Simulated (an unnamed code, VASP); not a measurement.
## One calculation of InS3F4, two programs

```xyz
8
Lattice="5.0598 0.0000 0.0000 0.0000 5.0598 0.0000 0.0000 0.0000 5.0598" Properties=species:S:1:pos:R:3 pbc="T T T"
In    0.0000    0.0000    0.0000
S     0.0000    2.5299    2.5299
S     2.5299    0.0000    2.5299
S     2.5299    2.5299    0.0000
F     2.5299    2.5299    2.5299
F     2.5299    0.0000    0.0000
F     0.0000    0.0000    2.5299
F     0.0000    2.5299    0.0000
```

Change from the starting cell: species swapped into the Mg3NiO4 type (Pm-3m, No. 221).

Alike in both runs: task relaxation of cell and atoms; functional PBE; k mesh 8 × 8 × 8; occupations gaussian, width 0.1 eV; no spin polarisation.

|  | VASP | unnamed code |
| --- | --- | --- |
| version | VASP 6.6.1 | unnamed code |
| potentials or method | VASP PAW PBE potentials, release 64 (In_d, S, F) | scalar-relativistic, plane waves, PAW |
| plane-wave cutoff (eV) | 600 | 420 |
| valence electrons in the cell | 59 | 59 |

The unnamed code gave:

| Quantity | Value |
| --- | --- |
| gap on the k mesh at the Fermi level, each at its own relaxed structure (eV) | none |
| relaxed volume (Å³/atom) | 16.23 |
| relaxed cell length with the largest relative difference (Å) | 5.064 |

Problem. What did VASP give for the same quantities?

Solution. gap on the k mesh at the Fermi level, each at its own relaxed structure (eV): none; relaxed volume (Å³/atom): 16.17; relaxed cell length with the largest relative difference (Å): 5.057.

A gap of «none» marks a metal or a gap that the smearing closes.

Caveats: an odd number of electrons without spin polarisation forces a metal; a magnetic or distorted state may lie lower.

How long it took:

- unnamed code: 16 s of wall time on 1 thread of an Intel Xeon 6975P-C (Granite Rapids), started by `dft run input.yaml --threads 1 --pin off --max-ram 2048MiB --backend cpu --events-out ev --progress --plain --runs-dir out`.

Each time is that of a single run on a host shared with other jobs, which can slow it. The unnamed code's time covers its whole relaxation, of 3 steps. The unnamed code was a development build.
